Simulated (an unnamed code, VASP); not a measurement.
## Mo (310) in two plane-wave programs

Wanted: the spread between two codes on one cell, functional and k mesh. The cell is taken from a series of runs on this material, whose earlier steps may have relaxed, scaled, displaced or heated it; both programs get it as it stands.

Method: plane waves, with VASP 6.6.1 beside it; LDA, in the unnamed code.

## (1) The structure

The cell holds 10 atoms: 10 Mo. Cell: a = 3.150 Å, b = 5.224 Å, c = 25.965 Å, α = 90.0°, β = 90.0°, γ = 107.5°. Vacuum lies along c.

## (2) the unnamed code: single point, LDA

The unnamed code runs on its default PAW (the set named soft_2) files.

With cell and atoms fixed, the geometry can't cause a difference; cores, projectors, grids and the points listed under the comparison can.

input.yaml

```yaml
crystal:
  lattice:
    - [3.15, 0.0, 0.0]
    - [-1.575, 4.98058731, 0.0]
    - [0.0, 0.0, 25.9650571666]
  atoms:
    - { symbol: Mo, position: [0.9, 0.8, 0.3273630382] }
    - { symbol: Mo, position: [0.2, 0.4, 0.3657268075] }
    - { symbol: Mo, position: [0.5, 0.0, 0.4040905768] }
    - { symbol: Mo, position: [0.7981412003, 0.596217592, 0.4382956279] }
    - { symbol: Mo, position: [0.097110914, 0.1941551431, 0.4775089823] }
    - { symbol: Mo, position: [0.398470226, 0.7959846452, 0.515584925] }
    - { symbol: Mo, position: [0.6994667453, 0.3986794417, 0.5509766746] }
    - { symbol: Mo, position: [-0.003743537, -0.0077759507, 0.5910444352] }
    - { symbol: Mo, position: [0.2933654615, 0.5862664624, 0.627564636] }
    - { symbol: Mo, position: [0.6085913697, 0.2173289219, 0.6559527057] }
kpoints:
  mp_grid: { grid: [20, 12, 1] }
hamiltonian:
  xc: lda
scf:
  occupations: { method: fermi_dirac, width: 0.05 }
  convergence: { dr2_threshold: 1.0e-09 }
  n_extra_bands: 22
efield:
  axis: 3
  dipole_correction: true
  ramp_position: 0.97
  ramp_width: 0.06
output:
  band_densities:
    - { e_range: [-0.1, 0] }
    - { e_range: [-0.5, 0] }
    - { e_range: [-1.0, 0] }
    - { e_range: [0, 0.1] }
    - { e_range: [0, 0.5] }
    - { e_range: [0, 1.0] }
    - { e_range: [-2.0, -1.8] }
    - { e_range: [-1.8, -1.6] }
    - { e_range: [-1.6, -1.4] }
    - { e_range: [-1.4, -1.2] }
    - { e_range: [-1.2, -1.0] }
    - { e_range: [-1.0, -0.8] }
    - { e_range: [-0.8, -0.6] }
    - { e_range: [-0.6, -0.4] }
    - { e_range: [-0.4, -0.2] }
    - { e_range: [-0.2, 0.0] }
    - { e_range: [0.0, 0.2] }
    - { e_range: [0.2, 0.4] }
    - { e_range: [0.4, 0.6] }
    - { e_range: [0.6, 0.8] }
    - { e_range: [0.8, 1.0] }
    - { e_range: [1.0, 1.2] }
    - { e_range: [1.2, 1.4] }
    - { e_range: [1.4, 1.6] }
    - { e_range: [1.6, 1.8] }
    - { e_range: [1.8, 2.0] }
  band_residual_tolerance: 0.0001
  dos: { projected: true, e_range: [-5, 4] }
  write_potential: true
  write_density: true
  volumetric_format: npy
```

The run is started by

```sh
$ dft run input.yaml --threads 4 --pin off --max-ram 6144MiB --backend cpu --events-out ev --progress --plain --runs-dir out
```

Numbers of over 12 decimals in the logs are rounded to 6 here.

Log:

```text
scf.n_extra_bands = 22 over 70 filled bands (N_el = 140.0): the run solves 92 bands
Engine: dft, aarch64-unknown-linux-gnu
Pseudopotentials: kind: paw
Pseudopotential: Mo, paw, valence charge 14, recommended cutoff 420 eV (normal), Mo.paw
Functional definition: SPW92
  exchange = slater_x
  correlation = pw_c
Crystal: 10 atoms, lattice volume = 407.362 Å³
Basis set: ecut = 420 eV, 7999 PW (Γ)
Bands: 92, of which v1, the nominal top of the filled ones, is band 70 counted from 1 (69 counted from 0)
Symmetry: 1 space group operations
Space group: P1 (ITA 1), of the structure as read, at distance tolerance 7.4e-5 Å
k-points: 122 of 240 (time reversal used)
Non-local potential: Mo, projectors of the file, l = 0: 3, l = 1: 2, l = 2: 2, l = 3: 1
PAW form: soft (Blöchl's): semilocal exchange-correlation on the pseudo side does not see the compensation charge
PAW frozen core: Mo, regenerated for the run's functional, and the local potential with it (the file was generated under x = pbe(κ = 0.804, μ = 0.219515), c = pbe(β = 0.066725))
PAW one-centre angular grid: Mo, 590 points (default); XC on 64 Gauss nodes
Initial density: superposition of atomic densities (neutral atoms: chi_scale 0, normalization atom), corrected by the library's trained network
Initial wavefunctions: pseudopotential atomic-orbital guess
Functional: x = slater, c = lda
SCF iter   1: F=—  HF=-48421.213747 eV  |F-HF|=—  |Δ(HF+E_count)|=         —  Δρ=6.38e-3  dr2=6.53e-1  ethr=1.77e-3  p=0.005 e·Å  D=2.07e-3 V/Å  ΔV_dip=-0.05 eV  dr2_dipole=4.34e-2  V_vac-E_F(+/−)=4.04/4.10 eV  ⟨swp⟩=8.0  Hψ=50867  notcnv=0  defer=216
efield: sawtooth ramp at fractional position 0.9700 (set: `efield.ramp_position`, or a place that a band, a saddle search or an elastic batch's reference lends), width 0.0600; the density the first Hamiltonian is built on has a dipole p = 0.005 e·Å; the dipole correction subtracts the counter field D = 2.07e-3 V/Å, which shifts the + side's vacuum level by -0.05 eV against the − side's; the planar-averaged density in the ramp window peaks in size at 1.1e-5 e/Å³
preconditioner: auto → LDOS  [metal: Δε(μ)=0.004 eV  Ē_g=4.380 eV  σ=0.050 eV  W_gap=0.02  n_scr=76 (ndim 8)  ℏωp=14.3 eV  f_vac=0.548  D(μ)=8.23/eV (n_scr^D=36)  β→1.0]
SCF iter   2: F=—  HF=-48421.197487 eV  |F-HF|=—  |Δ(HF+E_count)|=   1.63e-2  Δρ=2.49e-3  dr2=7.88e-2  ethr=4.66e-4  p=-0.011 e·Å  D=-5.04e-3 V/Å  ΔV_dip=0.13 eV  dr2_dipole=1.56e-3  V_vac-E_F(+/−)=4.24/4.11 eV  ⟨swp⟩=2.0  Hψ=14436  notcnv=0  defer=734
SCF iter   3: F=—  HF=-48421.191691 eV  |F-HF|=—  |Δ(HF+E_count)|=   5.80e-3  Δρ=1.01e-3  dr2=1.12e-2  ethr=5.63e-5  p=-0.009 e·Å  D=-3.86e-3 V/Å  ΔV_dip=0.10 eV  dr2_dipole=1.43e-6  V_vac-E_F(+/−)=4.22/4.12 eV  ⟨swp⟩=2.0  Hψ=15738  notcnv=0  defer=866
SCF iter   4: F=—  HF=-48421.190604 eV  |F-HF|=—  |Δ(HF+E_count)|=   1.09e-3  Δρ=1.96e-4  dr2=3.98e-4  ethr=8.00e-6  p=-0.009 e·Å  D=-4.03e-3 V/Å  ΔV_dip=0.10 eV  dr2_dipole=9.90e-6  V_vac-E_F(+/−)=4.23/4.13 eV  ⟨swp⟩=2.1  Hψ=14034  notcnv=0  defer=866
SCF iter   5: F=—  HF=-48421.190565 eV  |F-HF|=—  |Δ(HF+E_count)|=   3.83e-5  Δρ=6.65e-5  dr2=4.79e-5  ethr=2.84e-7  p=-0.009 e·Å  D=-3.97e-3 V/Å  ΔV_dip=0.10 eV  dr2_dipole=9.45e-7  V_vac-E_F(+/−)=4.24/4.13 eV  ⟨swp⟩=3.0  Hψ=17142  notcnv=0  defer=866
SCF iter   6: F=—  HF=-48421.190566 eV  |F-HF|=—  |Δ(HF+E_count)|=   1.21e-6  Δρ=3.19e-5  dr2=1.01e-5  ethr=3.42e-8  p=-0.009 e·Å  D=-3.90e-3 V/Å  ΔV_dip=0.10 eV  dr2_dipole=5.59e-8  V_vac-E_F(+/−)=4.24/4.14 eV  ⟨swp⟩=2.0  Hψ=14077  notcnv=0  defer=866
SCF iter   7: F=—  HF=-48421.190724 eV  |F-HF|=—  |Δ(HF+E_count)|=   1.58e-4  Δρ=8.81e-6  dr2=9.94e-7  ethr=7.19e-9  p=-0.009 e·Å  D=-3.87e-3 V/Å  ΔV_dip=0.10 eV  dr2_dipole=3.47e-10  V_vac-E_F(+/−)=4.24/4.14 eV  ⟨swp⟩=2.3  Hψ=15521  notcnv=0  defer=723
SCF iter   8: F=—  HF=-48421.190724 eV  |F-HF|=—  |Δ(HF+E_count)|=   8.93e-8  Δρ=3.28e-6  dr2=1.03e-7  ethr=7.10e-10  p=-0.009 e·Å  D=-3.84e-3 V/Å  ΔV_dip=0.10 eV  dr2_dipole=8.78e-11  V_vac-E_F(+/−)=4.24/4.14 eV  ⟨swp⟩=3.3  Hψ=18797  notcnv=0  defer=723
SCF iter   9: F=—  HF=-48421.190724 eV  |F-HF|=—  |Δ(HF+E_count)|=   3.74e-8  Δρ=1.33e-6  dr2=2.17e-8  ethr=7.36e-11  p=-0.009 e·Å  D=-3.82e-3 V/Å  ΔV_dip=0.10 eV  dr2_dipole=5.96e-10  V_vac-E_F(+/−)=4.24/4.14 eV  ⟨swp⟩=2.4  Hψ=15910  notcnv=0  defer=723
SCF iter  10: F=—  HF=-48421.190724 eV  |F-HF|=—  |Δ(HF+E_count)|=   3.70e-9  Δρ=5.05e-7  dr2=2.62e-9  ethr=1.55e-11  p=-0.009 e·Å  D=-3.81e-3 V/Å  ΔV_dip=0.10 eV  dr2_dipole=1.60e-10  V_vac-E_F(+/−)=4.24/4.14 eV  ⟨swp⟩=2.6  Hψ=15303  notcnv=0  defer=723
SCF iter  11: F=-48421.190724 eV  HF=-48421.190724 eV  |F-HF|=2.91e-11  |Δ(HF+E_count)|=  2.11e-10  Δρ=1.92e-7  dr2=3.54e-10  ethr=1.00e-12  p=-0.009 e·Å  D=-3.81e-3 V/Å  ΔV_dip=0.10 eV  dr2_dipole=3.18e-12  V_vac-E_F(+/−)=4.24/4.14 eV  ⟨swp⟩=15.5  Hψ=38132  notcnv=0
SCF 1 converged in 11 iterations: F = -48421.190724 eV  dr2 = 3.54e-10
[...]
SCF converged after 11 iterations
Free energy (F): -48421.190724 eV
Harris-Foulkes:  -48421.190724 eV  (|F-HF|=2.91e-11)
Internal energy: -48421.122507 eV  (E = F + TS)
E sigma→0 (E₀):  -48421.156615 eV
Entropy (-TS):   -0.068217 eV (-6.822 meV/atom)
Fermi energy:    5.450480 eV
Dipole field:    D = -0.003806 V/Å  (p = -0.008567 e·Å, saw-weighted, corrected)
Work function:   Φ+ = 4.2413 eV   Φ− = 4.1425 eV
Levels:          The Fermi level and band energies are counted from a zero that moves with the ramp; work functions are not
--- Per-component energies (eV) ---
  E_band       = -2713.838874
  E_kinetic    = 4409.751985
  E_local      = -201440.662419  (includes V_loc(G=0)·N_el)
  E_nonlocal   = 1485.523832
  E_hartree    = 98293.258424
  E_xc         = -1817.193253
  E_vxc        = -2277.446407  (∫ρ·V_xc dr)
  E_paw        = -30896.213387  (= ΣΔE_a)
  E_vpaw       = -1477.462807  (= ΣTr[D̂ρ^β])
  E_aug_tail   = 0.000301  (compensation charges beyond the density's cutoff)
  E_efield     = 0.000016  (sawtooth field / dipole correction)
  E_vefield    = -0.063453  (∫n·V_field dr)
  E_ewald      = 81539.683833
  E_core_change = 4.728162  (= ΣΔE_core)
  E_smearing   = -0.068217  (= −TS)
  E_closure    = 0.000000  (closes the sum)
  Σ components = -48421.190724   (vs F -48421.190724, Δ=0.00e0)
--- Band table (eV; the first three rows and the last of 122) ---
  k-point 0: bands = [... 66 lower, 4.4947, 4.8441, 5.0971, 5.1971, 5.2262, 5.4338, 5.5870, 5.7193, ... 18 higher]
  k-point 1: bands = [... 66 lower, 4.5573, 4.8457, 5.0122, 5.1747, 5.2662, 5.3869, 5.6204, 5.7579, ... 18 higher]
  k-point 2: bands = [... 66 lower, 4.6595, 4.8062, 4.9087, 5.1023, 5.4204, 5.4599, 5.6464, 5.7434, ... 18 higher]
  k-point 121: bands = [... 66 lower, 4.7989, 5.0779, 5.3515, 5.7937, 5.9892, 6.0444, 6.5157, 6.6177, ... 18 higher]
--- Band densities, each state counted as filled ---
  window                                       electrons  max residual (eV)  cut levels
  e_range: [-0.1, 0]                            0.866667             4.5e-6           0
  e_range: [-0.5, 0]                            3.866667             4.5e-6           0
  e_range: [-1, 0]                              8.683333             4.5e-6           0
  e_range: [0, 0.1]                             0.725000             1.3e-5           0
  e_range: [0, 0.5]                             4.908333             3.0e-5           0
  e_range: [0, 1]                              11.650000             3.4e-5           0
  e_range: [-2, -1.8]                           2.516667             2.8e-6           0
  e_range: [-1.8, -1.6]                         2.508333             3.0e-6           0
  e_range: [-1.6, -1.4]                         2.500000             3.0e-6           0
  e_range: [-1.4, -1.2]                         2.225000             2.9e-6           0
  e_range: [-1.2, -1]                           2.241667             2.8e-6           0
  e_range: [-1, -0.8]                           2.125000             3.0e-6           0
  e_range: [-0.8, -0.6]                         1.883333             3.1e-6           0
  e_range: [-0.6, -0.4]                         1.608333             3.1e-6           0
  e_range: [-0.4, -0.2]                         1.441667             3.1e-6           0
  e_range: [-0.2, 0]                            1.625000             4.5e-6           0
  e_range: [0, 0.2]                             1.700000             2.5e-5           0
  e_range: [0.2, 0.4]                           2.225000             3.0e-5           0
  e_range: [0.4, 0.6]                           2.391667             3.0e-5           0
  e_range: [0.6, 0.8]                           2.541667             3.4e-5           0
  e_range: [0.8, 1]                             2.791667             3.3e-5           0
  e_range: [1, 1.2]                             2.975000             3.5e-5           0
  e_range: [1.2, 1.4]                           2.508333             3.5e-5           0
  e_range: [1.4, 1.6]                           3.066667             3.4e-5           0
  e_range: [1.6, 1.8]                           3.475000             3.3e-5           0
  e_range: [1.8, 2]                             2.958333             3.5e-5           0
```

Elapsed: 6.2 min, on 4 threads of Arm Neoverse V1, shared host; peak memory 4.3 GiB.

[end of part 1 of 2]

[Lines on the potential files, build, host, timing and source positions are cut from VASP's logs without a mark.]

[Logs are printed without paths, hosts, clocks, repeated set-up lines and the standing remarks that a program may print on its own settings, such as how far it seeks lower states.]

[Hosts, paths, dates, database ids (printed as entryN), source tags and the programs' standing remarks are cut or masked in the printed files.]

[VASP runs that did not converge can be left out without a line of their own.]
